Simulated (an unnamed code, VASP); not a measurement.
**SnCl2: VASP beside the unnamed code**

```
Sn Cl
1.0
     4.31395    0.00000    0.00000
    -2.15698    3.73599    0.00000
     0.00000    0.00000   32.00000
Sn Cl
1 2
Direct
  0.00000 0.00000 0.50000
  0.33333 0.66667 0.54577
  0.66667 0.33333 0.45423
```

Change from the starting cell: biaxial strain +0.020, atoms relaxed.

Alike in both runs: functional PBE; dispersion D3(BJ); k mesh 9 × 9 × 1; occupations gaussian, width 0.02 eV; no spin polarisation.

The unnamed code relaxed the structure, and its values are those at the end. VASP's run is a single point on that final structure, the one shown.

```csv
,VASP,unnamed code
version,VASP 6.6.1,unnamed code
potentials or method,"VASP PAW PBE potentials, release 64 (Sn_d, Cl)","scalar-relativistic, plane waves, PAW"
plane-wave cutoff (eV),520,420
valence electrons in the cell,28,28
```

|  | VASP | unnamed code | unnamed code less VASP |
| --- | --- | --- | --- |
| gap on the k mesh at the Fermi level (eV) | 2.34 | 2.34 | -0.001 |
| least direct gap on the mesh (eV) | 3.17 | 3.17 | 0.000 |

The unnamed code warned: «stress_scf_threshold_loose».

Caveats: spin-orbit coupling is left out, which moves the levels of the heavy elements.

How long it took:

|  | VASP | unnamed code |
| --- | --- | --- |
| wall time | not given | 35 s |
| run on | 1 core | 1 thread |
| processor | Intel Xeon 6975P-C (Granite Rapids) | not recorded |
| launch command | `mpirun -np 1 vasp_std > vasp.out` | `dft run input.yaml --threads 1 --pin off --max-ram 3072MiB --backend cpu --events-out ev --progress --plain --runs-dir out` |

Each time is that of a single run on a host shared with other jobs, which can slow it. The unnamed code's time covers its whole relaxation, of 4 steps. The unnamed code was a development build.
